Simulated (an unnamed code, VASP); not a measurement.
# Cross-check of ReOs (Os-Re stack, (100) layers) between VASP and the unnamed code

One calculation is typed for both programs; each brings its own data sets. How far apart do they land? The structure shown is the end of the unnamed-code relaxation below.

Program: the unnamed code. Level of theory: plane waves, with VASP 6.6.1 beside it; PBEsol. Results are calculated unless marked as measured.

**1. The structure**

The cell holds 2 atoms: 1 Os and 1 Re. Cell: a = 2.826 Å, b = 2.826 Å, c = 27.689 Å, α = 90.0°, β = 90.0°, γ = 90.0°. It derives from ReOs. Vacuum lies along c.

As a file:

```cif
data_structure
_symmetry_space_group_name_H-M 'P 1'
_symmetry_Int_Tables_number 1
_cell_length_a 2.8259
_cell_length_b 2.8259
_cell_length_c 27.6888
_cell_angle_alpha 90.000
_cell_angle_beta 90.000
_cell_angle_gamma 90.000
_cell_volume 221.12
loop_
_atom_site_label
_atom_site_type_symbol
_atom_site_fract_x
_atom_site_fract_y
_atom_site_fract_z
_atom_site_occupancy
Os1 Os 0.00000 0.00000 0.20762 1
Re2 Re 0.50000 0.50000 0.25988 1
```

**2. The unnamed code: relaxation, PBEsol**

The unnamed code runs on its PAW soft_1 files.

This run makes the geometry at which the two programs are then compared.

input.yaml

```yaml
crystal:
  lattice:
    - [2.7803297421, 0.0, 0.0]
    - [0.0, 2.7803297421, 0.0]
    - [0.0, 0.0, 27.6888403229]
  atoms:
    - { symbol: Os, position: [0.0, 0.0, 0.2062497394] }
    - { symbol: Re, position: [0.5, 0.5, 0.2612461849] }
  periodic: [true, true, false]
kpoints:
  mp_grid: { grid: [10, 10, 1] }
hamiltonian:
  xc: pbesol
  pseudopotentials: { kind: paw, paw: { folder: soft_1 }, xc_functional: pbe }
scf:
  occupations: { method: gaussian, width: 0.1 }
output:
  forces: true
  stress: true
  eigenvalues: true
  write_density: true
  write_potential: true
  elf: true
  volumetric_format: npy
relax:
  adjacent_minimum: "off"
  f_tol: 0.005
  max_steps: 80
  cell: { stress_2d_tol: 0.02 }
```

Launch:

```sh
$ dft run input.yaml --threads 4 --pin off --max-ram 20480MiB --backend cpu --events-out ev --progress --plain --runs-dir out
```

Numbers of over 12 decimals in the logs are rounded to 6 here.

The log of the run:

```text
Engine: dft, aarch64-unknown-linux-gnu
Pseudopotentials: kind: paw
Pseudopotential: Os, paw, valence charge 16, recommended cutoff 420 eV (normal), soft_1/Os.paw
Pseudopotential: Re, paw, valence charge 15, recommended cutoff 420 eV (normal), soft_1/Re.paw
Functional definition: PBEsol
  exchange = pbesol_x
  correlation = pbesol_c
Crystal: 2 atoms, lattice volume = 214.041 Å³
Basis set: ecut = 420 eV, 4257 PW (Γ), exchange–correlation on 40×40×384 points (8 copies of the dense FFT grid, shifted against one another)
Bands: 20, of which v1, the nominal top of the filled ones, is band 16 counted from 1 (15 counted from 0)
Symmetry: 8 space group operations
Space group: P4mm (ITA 99), of the structure as read, at distance tolerance 6.0e-5 Å
k-points: 21 of 100
Non-local potential: Os, projectors of the file, l = 0: 3, l = 1: 2, l = 2: 2, l = 3: 1
Non-local potential: Re, projectors of the file, l = 0: 3, l = 1: 2, l = 2: 2, l = 3: 1
PAW form: soft (Blöchl's): semilocal exchange-correlation on the pseudo side does not see the compensation charge
PAW frozen core: Os, regenerated for the run's functional, and the local potential with it (the file was generated under x = pbe(κ = 0.804, μ = 0.219515), c = pbe(β = 0.066725))
PAW frozen core: Re, regenerated for the run's functional, and the local potential with it (the file was generated under x = pbe(κ = 0.804, μ = 0.219515), c = pbe(β = 0.066725))
PAW one-centre angular grid: Os, 590 points (default); XC on 64 Gauss nodes
PAW one-centre angular grid: Re, 590 points (default); XC on 64 Gauss nodes
Initial density: superposition of atomic densities (neutral atoms: chi_scale 0, normalization atom)
Initial wavefunctions: pseudopotential atomic-orbital guess
Functional: x = pbesol(κ = 0.804, μ = 0.123457), c = pbesol(β = 0.046)
SCF iter   1: F=—  HF=-21988.523545 eV  |F-HF|=—  |Δ(HF+E_count)|=         —  Δρ=3.01e-2  dr2=5.84e0  ethr=3.10e-3  ⟨swp⟩=13.2  Hψ=3779  notcnv=0
preconditioner: auto → LDOS  [insulator: Δε(μ)=0.120 eV  Ē_g=6.239 eV  σ=0.100 eV  W_gap=0.58  n_scr=16 (ndim 8)  ℏωp=9.8 eV  f_vac=0.776  D(μ)=3.00/eV (n_scr^D=14)  ε∞_Penn≈3.5  β→1.0]
SCF iter   2: F=—  HF=-21988.655193 eV  |F-HF|=—  |Δ(HF+E_count)|=   1.32e-1  Δρ=3.81e-2  dr2=1.03e1  ethr=3.10e-3  ⟨swp⟩=5.5  Hψ=1667  notcnv=0  defer=8
SCF iter   3: F=—  HF=-21987.004337 eV  |F-HF|=—  |Δ(HF+E_count)|=    1.65e0  Δρ=7.17e-3  dr2=3.07e-1  ethr=3.10e-3  ⟨swp⟩=4.5  Hψ=1404  notcnv=0  defer=6
SCF iter   4: F=—  HF=-21986.980855 eV  |F-HF|=—  |Δ(HF+E_count)|=   2.35e-2  Δρ=3.69e-3  dr2=1.07e-1  ethr=9.90e-4  ⟨swp⟩=4.0  Hψ=952  notcnv=0  defer=6
SCF iter   5: F=—  HF=-21986.977895 eV  |F-HF|=—  |Δ(HF+E_count)|=   2.96e-3  Δρ=1.59e-3  dr2=3.62e-2  ethr=3.46e-4  ⟨swp⟩=2.9  Hψ=694  notcnv=0  defer=6
SCF iter   6: F=—  HF=-21986.977804 eV  |F-HF|=—  |Δ(HF+E_count)|=   9.06e-5  Δρ=1.15e-3  dr2=8.19e-3  ethr=1.17e-4  ⟨swp⟩=2.1  Hψ=552  notcnv=0  defer=6
SCF iter   7: F=—  HF=-21986.978074 eV  |F-HF|=—  |Δ(HF+E_count)|=   2.70e-4  Δρ=3.45e-4  dr2=6.56e-4  ethr=2.64e-5  ⟨swp⟩=2.9  Hψ=715  notcnv=0  defer=6
SCF iter   8: F=—  HF=-21986.978235 eV  |F-HF|=—  |Δ(HF+E_count)|=   1.61e-4  Δρ=1.73e-4  dr2=1.24e-4  ethr=2.11e-6  ⟨swp⟩=3.1  Hψ=806  notcnv=0  defer=6
SCF iter   9: F=—  HF=-21986.978262 eV  |F-HF|=—  |Δ(HF+E_count)|=   2.77e-5  Δρ=7.77e-5  dr2=2.13e-5  ethr=3.99e-7  ⟨swp⟩=2.7  Hψ=660  notcnv=0  defer=6
SCF iter  10: F=—  HF=-21986.978276 eV  |F-HF|=—  |Δ(HF+E_count)|=   1.39e-5  Δρ=2.20e-5  dr2=9.62e-7  ethr=6.88e-8  ⟨swp⟩=3.0  Hψ=729  notcnv=0  defer=6
SCF iter  11: F=—  HF=-21986.978278 eV  |F-HF|=—  |Δ(HF+E_count)|=   2.41e-6  Δρ=6.99e-6  dr2=2.30e-7  ethr=3.10e-9  ⟨swp⟩=3.9  Hψ=977  notcnv=0  defer=6
SCF iter  12: F=-21986.978279 eV  HF=-21986.978279 eV  |F-HF|=1.29e-7  |Δ(HF+E_count)|=   4.75e-7  Δρ=2.30e-6  dr2=1.17e-8  ethr=3.23e-10  ⟨swp⟩=22.5  Hψ=4938  notcnv=0
SCF 1 converged in 12 iterations: F = -21986.978279 eV  dr2 = 1.17e-8
  greatest PAW one-centre occupation: 1.000 electrons in one spin orbital (limit 2), on the Os atom at site 0 (counted from 0), in its partial waves of l = 0
relax step   1: F+E_penalty+E_count = -21986.97827909 eV  Δ(F+E_penalty+E_count) = +0.000e0 eV  max|allowed force component| = 2.315e-1 eV/Å  Δτ_max = 0.0000 Å  P = +0.942 N/m  Ω = 214.041 Å³  fix = [c, alpha, beta]  reactions: c +0.000 N/m  (12 SCF iters, dr2 threshold 1.00e-7 eV, accepted)
[...]
relax step   4: F+E_penalty+E_count = -21987.01548153 eV  Δ(F+E_penalty+E_count) = -9.995e-3 eV  max|allowed force component| = 4.662e-2 eV/Å  Δτ_max = 0.0174 Å  P = -0.065 N/m  Ω = 221.076 Å³  energy of the carried Pulay correction = -5.701e-4 eV  fix = [c, alpha, beta]  reactions: c -0.000 N/m  (7 SCF iters, dr2 threshold 2.00e-7 eV, accepted)
[...]
relax step   5: F+E_penalty+E_count = -21987.01552310 eV  Δ(F+E_penalty+E_count) = -4.158e-5 eV  max|allowed force component| = 1.094e-4 eV/Å  Δτ_max = 0.0010 Å  P = +0.002 N/m  Ω = 221.115 Å³  energy of the carried Pulay correction = -5.733e-4 eV  fix = [c, alpha, beta]  reactions: c +0.000 N/m  (5 SCF iters, dr2 threshold 1.36e-7 eV, accepted)
[...]
relax step   6: F+E_penalty+E_count = -21987.01611611 eV  Δ(F+E_penalty+E_count) = -5.930e-4 eV  max|allowed force component| = 7.305e-4 eV/Å  Δτ_max = 0.0000 Å  P = +0.003 N/m  Ω = 221.115 Å³  fix = [c, alpha, beta]  reactions: c +0.000 N/m  stress off target by 3.09e-3 N/m on what of the cell is left free  SCF on the basis re-selected at this cell (its energy is not comparable with the rows above)  (8 SCF iters)
basis re-selected at this cell: Δ(F+E_penalty+E_count) = -5.930e-4 eV, ΔP = +0.001 N/m vs the last step (what re-selecting the basis moved, of the pressure what is left beyond the Pulay correction that the steps carried, after the strain that the cell walked since its last selection, with what the two solves' SCF thresholds leave and, on support functions, any second-order correction that the steps lacked; it is no m [...]
WARN: The output density's exchange-correlation potential varies sharply where the density is thin. Do not read a vacuum level from v_tot or v_xc, or from such a field of the output density. On a cell that repeats whose density bears no net charge and no dipole along the vacuum's axis use v_es (v_loc + v_h of the components); under efield.dipole_correction with no amplitude use v_es + v_field, which holds any externa [...]
SCF converged after 8 iterations
Free energy (F): -21987.016116 eV
Harris-Foulkes:  -21987.016116 eV  (|F-HF|=1.02e-10)
Internal energy: -21987.000252 eV  (E = F + TS)
E sigma→0 (E₀):  -21987.008184 eV
Entropy (-TS):   -0.015865 eV (-7.932 meV/atom)
Fermi energy:    -4.870433 eV
--- Per-component energies (eV) ---
  E_band       = -1062.176962
  E_kinetic    = 1013.869806
  E_local      = -66622.558433  (includes V_loc(G=0)·N_el)
  E_nonlocal   = 286.761349
  E_hartree    = 32599.204950
  E_xc         = -583.194409
  E_vxc        = -531.203323  (∫ρ·V_xc dr)
  E_paw        = -17492.260168  (= ΣΔE_a)
  E_vpaw       = -407.456733  (= ΣTr[D̂ρ^β])
  E_aug_tail   = 0.000510  (compensation charges beyond the density's cutoff)
  E_ewald      = 28810.694819
  E_core_change = 0.481324  (= ΣΔE_core)
  E_smearing   = -0.015865  (= −TS)
  E_closure    = -0.000000  (closes the sum)
  Σ components = -21987.016116   (vs F -21987.016116, Δ=0.00e0)
--- Forces (eV/Å), atoms counted from 1 ---
  atom   1  Os    -0.00000000     0.00000000     0.00073068
  atom   2  Re     0.00000000     0.00000000    -0.00073039
  max |Σ_I F_I| component: 2.94e-7 eV/Å
--- 2D stress c σ (N/m, compression-positive) ---
        0.003086      -0.000000       0.000000
       -0.000000       0.003086      -0.000000
        0.000000      -0.000000       0.000000
  P = ½ c Tr σ = 0.0031 N/m
--- Band table (eV; the first three rows and the last of 21) ---
  k-point 0: bands = [... 12 lower, -6.9218, -6.6974, -6.3634, -5.8099, -5.2938, -3.0012, -3.0012, -1.5943]
  k-point 1: bands = [... 12 lower, -6.9921, -6.6944, -6.2074, -5.7800, -5.3768, -3.2047, -2.6502, -1.7813]
  k-point 2: bands = [... 12 lower, -7.2149, -6.9533, -6.9454, -5.1211, -4.8828, -3.6378, -2.1262, -2.0414]
  k-point 20: bands = [... 12 lower, -5.1409, -5.1409, -3.9786, -3.1279, -2.5959, -1.1140, -0.6934, -0.6934]
--- Relaxed structure (5 steps of the walk, 5 accepted, 1 SCFs on fresh bases) ---
  F+E_penalty+E_count = -21987.01611611 eV   max|allowed force component| = 7.305e-4 eV/Å   (the final SCF, on the basis selected at the relaxed cell)
  cell:  # Å, volume = 221.1155 Å³
    - [2.825903, 0, 0]
    - [0, 2.825903, 0.0]
    - [0, 0.0, 27.6888403229]
  atoms:
    - { symbol: Os, position: [0, 0, 0.207616] }
    - { symbol: Re, position: [0.5, 0.5, 0.259880] }
```

The job ended after 22 s (4 threads of Arm Neoverse V1, shared host; peak memory 0.53 GiB).

**3. VASP: single point, PBEsol**

The same cell, functional, mesh and smearing now go to VASP, with its own data sets.

Lines of VASP's logs that name or quote its potential files are left out.

INCAR

```
SYSTEM = ReOs
PREC = Accurate
ENCUT = 520
EDIFF = 1E-06
NELM = 120
ISMEAR = 0
SIGMA = 0.1
LREAL = .FALSE.
ALGO = Normal
GGA = PS
NBANDS = 13
LASPH = .TRUE.
LORBIT = 11
LWAVE = .FALSE.
LCHARG = .FALSE.
ISIF = 2
LDIPOL = .TRUE.
IDIPOL = 3
DIPOL = 0.5 0.5 0.234
LVHAR = .TRUE.
GGA_COMPAT = .FALSE.
NELMDL = -8
KPAR = 2
```

POSCAR

```
ReOs
1.0
    2.8259025490      0.0000000000      0.0000000000
    0.0000000000      2.8259025490      0.0000000000
    0.0000000000      0.0000000000     27.6888403229
Os Re
1 1
Direct
    0.0000000000      0.0000000000      0.2076162931
    0.5000000000      0.5000000000      0.2598796312
```

KPOINTS

```
Automatic mesh
0
Gamma
10 10 1
0 0 0
```

Potentials, in the order of the species: Os and Re (PBE family, release 64).

Launch:

```sh
$ mpirun -np 2 vasp_std
```

The log of the run:

```text
[banner, memory and clock lines left out]
running    2 mpi-ranks, on    1 nodes
 distrk:  each k-point on    1 cores,    2 groups
 distr:  one band on    1 cores,    1 groups

 POSCAR found type information on POSCAR OsRe
 POSCAR found :  2 types and       2 ions
|                                                                             |
|               ----> ADVICE to this user running VASP <----                  |
|                                                                             |
|     You enforced a specific xc type in the INCAR file but a different       |
|     [... a line on the potential file left out ...]
|     I HOPE YOU KNOW WHAT YOU ARE DOING!                                     |
|                                                                             |

 LDA part: xc-table for (Slater+PW92), standard interpolation
 POSCAR, INCAR and KPOINTS ok, starting setup
 FFT: planning ... GRIDC
 FFT: planning ... GRID_SOFT
 FFT: planning ... GRID
 WAVECAR not read
 entering main loop
       N       E                     dE             d eps       ncg     rms          rms(c)
DAV:   1     0.710666072159E+02    0.71067E+02   -0.47157E+03   821   0.810E+02
DAV:   2    -0.142891146178E+02   -0.85356E+02   -0.77046E+02   873   0.186E+02
DAV:   3    -0.231631413671E+02   -0.88740E+01   -0.80796E+01   957   0.684E+01
DAV:   4    -0.235613338170E+02   -0.39819E+00   -0.38357E+00   861   0.137E+01
DAV:   5    -0.235744020483E+02   -0.13068E-01   -0.11907E-01   844   0.205E+00
DAV:   6    -0.235749309632E+02   -0.52891E-03   -0.52174E-03   818   0.436E-01
DAV:   7    -0.235749666766E+02   -0.35713E-04   -0.35620E-04   828   0.914E-02
DAV:   8    -0.235749672328E+02   -0.55618E-06   -0.55627E-06   759   0.137E-02    0.329E+01
DAV:   9    -0.223503092316E+02    0.12247E+01   -0.19635E+00   904   0.128E+01    0.150E+01
DAV:  10    -0.234609717884E+02   -0.11107E+01   -0.59491E+00  1016   0.582E+01    0.877E+00
DAV:  11    -0.219707898700E+02    0.14902E+01   -0.23510E+00   959   0.367E+01    0.747E-01
DAV:  12    -0.219772006250E+02   -0.64108E-02   -0.22396E-01   874   0.449E+00    0.469E-01
DAV:  13    -0.219708544984E+02    0.63461E-02   -0.23215E-02   859   0.277E+00    0.416E-01
DAV:  14    -0.219702935685E+02    0.56093E-03   -0.24092E-03   866   0.650E-01    0.179E-01
[...]
DAV:  20    -0.219702197448E+02   -0.28047E-04   -0.19942E-06   572   0.128E-02    0.254E-03
DAV:  21    -0.219702327139E+02   -0.12969E-04   -0.15336E-06   549   0.110E-02    0.321E-03
DAV:  22    -0.219702391424E+02   -0.64285E-05   -0.52047E-07   522   0.157E-02    0.499E-03
DAV:  23    -0.219702454086E+02   -0.62662E-05   -0.35679E-07   530   0.755E-03    0.197E-03
DAV:  24    -0.219702488136E+02   -0.34049E-05   -0.17235E-07   493   0.962E-03    0.221E-03
DAV:  25    -0.219702514229E+02   -0.26094E-05   -0.11621E-07   468   0.650E-03    0.174E-03
DAV:  26    -0.219702534284E+02   -0.20055E-05   -0.89848E-08   493   0.397E-03    0.918E-04
DAV:  27    -0.219702544109E+02   -0.98254E-06   -0.44874E-08   473   0.529E-03
   1 F= -.21970254E+02 E0= -.21962420E+02  d E =-.156685E-01
```

From OUTCAR (step 3):

```text
ion  position               nearest neighbor table
   1  0.000  0.000  0.208-   2 2.47   2 2.47   2 2.47   2 2.47
   2  0.500  0.500  0.260-   1 2.47   1 2.47   1 2.47   1 2.47

  LATTYP: Found a simple tetragonal cell.
 ALAT       =     2.8259025490
 C/A-ratio  =     9.7982290057

 Subroutine GETGRP returns: Found  8 space group operations
 (whereof  8 operations were pure point group operations)

The static configuration has the point symmetry C_4v.

 Found     21 irreducible k-points:

   k-points           NKPTS =     21   k-points in BZ     NKDIM =     21   number of bands    NBANDS=     13

   dimension x,y,z NGX =    24 NGY =   24 NGZ =  210
   dimension x,y,z NGXF=    48 NGYF=   48 NGZF=  420

   ENCUT  =  520.0 eV  38.22 Ry    6.18 a.u.   5.25  5.25 51.48*2*pi/ulx,y,z

   NELECT =      15.0000    total number of electrons

 k-points in reciprocal lattice and weights: Automatic mesh
   0.00000000  0.00000000  0.00000000       0.010
   0.10000000  0.00000000  0.00000000       0.040
   0.20000000  0.00000000  0.00000000       0.040
   0.30000000  0.00000000  0.00000000       0.040
   0.40000000  0.00000000  0.00000000       0.040
   0.50000000  0.00000000  0.00000000       0.020
   0.10000000  0.10000000  0.00000000       0.040
   0.20000000  0.10000000  0.00000000       0.080
   0.30000000  0.10000000  0.00000000       0.080
[...]
0.50000000  0.40000000  0.00000000       0.040
   0.50000000  0.50000000  0.00000000       0.010

 dipolmoment           0.000000      0.000000      0.009497 electrons x Angstroem

 average (electrostatic) potential at core
       1 -55.1884       2 -50.1088

 E-fermi :  -3.0295

 k-point     1 :       0.0000    0.0000    0.0000
  band No.  band energies     occupation
    ...
      5      -5.0987      2.00000
      6      -4.8457      2.00000
      7      -4.5147      2.00000
      8      -3.9724      2.00000
      9      -3.4642      2.00000
     10      -1.1678      0.00000
     11      -1.1678      0.00000
     12       0.2425      0.00000
     13       0.6694      0.00000

 k-point     2 :       0.1000    0.0000    0.0000
  band No.  band energies     occupation
    ...
      5      -5.1692      2.00000
      6      -4.8458      2.00000
      7      -4.3694      2.00000
      8      -3.9377      2.00000
      9      -3.5444      2.00000
     10      -1.3675      0.00000
     11      -0.8203      0.00000
     12       0.0577      0.00000
     13       0.8527      0.00000

 k-point     3 :       0.2000    0.0000    0.0000
  band No.  band energies     occupation
    ...
      5      -5.3922      2.00000
      6      -5.1169      2.00000
      7      -5.1048      2.00000
      8      -3.2825      1.99965
      9      -3.0396      1.11340
     10      -1.7981      0.00000
     11      -0.2842      0.00000
     12      -0.2159      0.00000
     13       1.3117      0.00000

  Total        0.0139805      0.0139805     -0.0824363      0.0000000      0.0000000      0.0000000
  in kB        0.1013012      0.1013012     -0.5973239      0.0000000      0.0000000      0.0000000
  external PRESSURE =      -0.1315738 kB  Pullay stress =       0.0000000 kB

  energy-cutoff  :      520.00
  volume of cell :      221.12
      direct lattice vectors                 reciprocal lattice vectors
     2.825902549  0.000000000  0.000000000     0.353869244  0.000000000  0.000000000
     0.000000000  2.825902549  0.000000000     0.000000000  0.353869244  0.000000000
     0.000000000  0.000000000 27.688840323     0.000000000  0.000000000  0.036115633

 POSITION                                       TOTAL-FORCE (eV/Angst)
 -----------------------------------------------------------------------------------
      0.00000      0.00000      5.74865         0.000000     -0.000000      0.044225
      1.41295      1.41295      7.19577         0.000000      0.000000     -0.044225
 -----------------------------------------------------------------------------------
    total drift:                                0.000000      0.000000     -0.000255

  FREE ENERGIE OF THE ION-ELECTRON SYSTEM (eV)
  ---------------------------------------------------
  free  energy   TOTEN  =       -21.9702544109 eV

  energy  without entropy=      -21.9545859578  energy(sigma->0) =      -21.96242018

 vacuum level on the upper side and lower side of the slab         1.942         1.727

 total charge
# of ion       s       p       d       tot
------------------------------------------
    1        0.714   0.587   6.131   7.432
    2        0.648   0.533   4.986   6.167
--------------------------------------------------
tot          1.362   1.119  11.117  13.598

[... 3 further parts left out ...]
```

The data set Re keeps the semicore shell frozen, which is cheaper and a little less accurate.

**4. Differences**

Known differences besides the potentials themselves: the unnamed code cuts the interaction across the vacuum, VASP repeats the sheet with a dipole correction (LDIPOL); the data sets hold 31 valence electrons in the unnamed code (on its PAW soft_1 files) and 15 in VASP; the cutoff is 420 eV in the unnamed code and 520 eV in VASP; the unnamed code makes its cores anew for this functional, VASP keeps those of its PBE data sets. Total energies have different zeros and are not compared.

Forces (eV/Å; atoms numbered as in POSCAR):

| atom | unnamed code x, y, z | VASP x, y, z |
| --- | --- | --- |
| Os1 | 0.000, 0.000, 0.001 | 0.000, 0.000, 0.044 |
| Re2 | 0.000, 0.000, -0.001 | 0.000, 0.000, -0.044 |

The forces differ by 25 meV/Å r.m.s., where the r.m.s. force is 0.000 eV/Å in the unnamed code and 0.026 eV/Å in VASP: the atoms lie near their places of rest in the unnamed code, so a percentage would say little (all taken over all components). Where the cell holds vacuum, a pressure given here is an average over it and none of the material.

**5. Results**

```
r.m.s. force difference (single point, PBEsol) : 25 meV/Å
```

What this shows: The r.m.s. force difference is 25 meV/Å (single point, PBEsol), beyond the 12 meV/Å picked in this series as the mark of a large difference. The data sets hold unlike numbers of valence electrons (31 in the unnamed code and 15 in VASP), so part of the differences may come from the potentials. What causes the difference of the single point, PBEsol pair stays open here. How closely two codes agree says nothing of how well the functional describes the real material.

[Lines on the potential files, build, host, timing and source positions are cut from VASP's logs without a mark.]

[Logs are printed without paths, hosts, clocks, repeated set-up lines and the standing remarks that a program may print on its own settings, such as how far it seeks lower states.]

[Hosts, paths, dates, database ids (printed as entryN), source tags and the programs' standing remarks are cut or masked in the printed files.]

[VASP runs that did not converge can be left out without a line of their own.]
